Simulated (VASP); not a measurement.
## SiSnF2: single point with PBE+D3(BJ)

The system is SiSnF2, a slab with vacuum.

```
Si Sn F
1.0
     4.08250    0.00000    0.00000
    -2.04125    3.53555    0.00000
     0.00000    0.00000   32.00000
Si Sn F
1 1 2
Direct
  0.33333 0.66667 0.51302
  0.66667 0.33333 0.48698
  0.33333 0.66667 0.56552
  0.66667 0.33333 0.42573
```

The cell was built by a generator and needn't be a form met in nature.

```yaml
Program: VASP 6.6.1
Task: single point
Functional: PBE
Dispersion: D3(BJ)
Potentials_or_basis: VASP PAW PBE potentials, release 64 (Si, Sn_d, F)
Cutoff: 520 eV
k_mesh: 6 × 6 × 1
Occupations: gaussian, width 0.1 eV
Spin: no spin polarisation
Dipole_correction: yes
Further_INCAR_settings: ALGO = Fast; EDIFF = 1e-07; NBANDS = 24
```

```yaml
Largest_force: 1.103 eV/Å
Band_gap_on_the_k_mesh: 0.33 eV, direct
Dispersion_energy_per_atom: -0.101 eV
Ionisation_potential_of_the_upper_face: 5.96 eV
```

Forces on the atoms (eV/Å):
```
Si   0.000  0.000  1.071
Sn   0.000  0.000 -0.268
F    0.000  0.000 -1.103
F    0.000  0.000  0.300
```

Levels at points of the mesh, in eV from the valence-band top:
```csv
k point,band 14,band 15,band 16,band 17,band 18,band 19
"(0.00, 0.00, 0.00)",-3.47,0.00,0.00,0.33,2.22,3.66
"(0.50, 0.00, 0.00)",-3.60,-3.44,-1.41,1.71,2.54,3.59
```

Wall time 3.3 min on 1 thread of AMD EPYC 7R13 Processor (Zen 3) (shared host), peak memory 0.49 GiB.

Caveat: spin-orbit coupling is left out, which moves the levels of the heavy elements. Expect the measured gap to be larger: semilocal functionals such as PBE lack the derivative discontinuity.
